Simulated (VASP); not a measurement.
Consider the following.

```xyz
1
Lattice="0.0000 2.5134 2.5134 2.5134 0.0000 2.5134 2.5134 2.5134 0.0000" Properties=species:S:1:pos:R:3 pbc="T T T"
Pb     2.5134     5.0269     2.5134
```

Level of theory: PBE GGA, VASP's PBE PAW potentials (set 64) (plane waves; VASP). Run with 480 eV cut-off, 12×12×12 Γ-centred mesh, first-order Methfessel-Paxton smearing of 0.10 eV, potentials Pb_d.

Unless said otherwise, spin-orbit coupling is left out, though it shifts the bands of the heavy elements here.

Each row applies one change to this cell, which was relaxed at other settings and keeps the small stress of the first row; at a fixed cut-off the stress holds a Pulay part, so it need not integrate to ΔE exactly. In the uniaxial and biaxial rows, the differences between σxx, σyy and σzz would make fcc Pb unstable to tetragonal shear, which real Pb isn't. They are probably an artefact of the k-mesh and smearing, and no elastic constants should be read from them. Stress is in GPa, positive when the cell is compressed.

```csv
change,ΔE (meV/atom),σxx,σyy,σzz,"largest shear component, with its sign (GPa)",largest force (eV/Å)
none,0.0,0.55,0.55,0.55,0.00,0.000
uniaxial strain of +1.0 % along x,-0.8,0.24,0.09,0.09,0.00,0.000
biaxial strain of -3.0 % in the xy plane,21.5,2.88,2.88,4.00,0.00,0.000
isotropic strain of +1.5 %,[?],[?],[?],[?],[?],[?]
biaxial strain of +1.5 % in the yz plane,-0.2,-0.86,-0.51,-0.51,0.00,0.000
isotropic strain of -3.0 %,[?],[?],[?],[?],[?],[?]
```

Task: What belongs in the gaps?

Result: 
- isotropic strain of -3.0 %, ΔE (meV/atom): 48.0
- isotropic strain of -3.0 %, σxx: 5.11
- isotropic strain of -3.0 %, σyy: 5.11
- isotropic strain of -3.0 %, σzz: 5.11
- isotropic strain of -3.0 %, largest shear component, with its sign (GPa): 0.00
- isotropic strain of -3.0 %, largest force (eV/Å): 0.000
- isotropic strain of +1.5 %, ΔE (meV/atom): 2.7
- isotropic strain of +1.5 %, σxx: -1.14
- isotropic strain of +1.5 %, σyy: -1.14
- isotropic strain of +1.5 %, σzz: -1.14
- isotropic strain of +1.5 %, largest shear component, with its sign (GPa): 0.00
- isotropic strain of +1.5 %, largest force (eV/Å): 0.000

Failed runs are left out, and for metals the shear rows, which the mesh's noise covers.

The compound is Pb in the fcc structure.
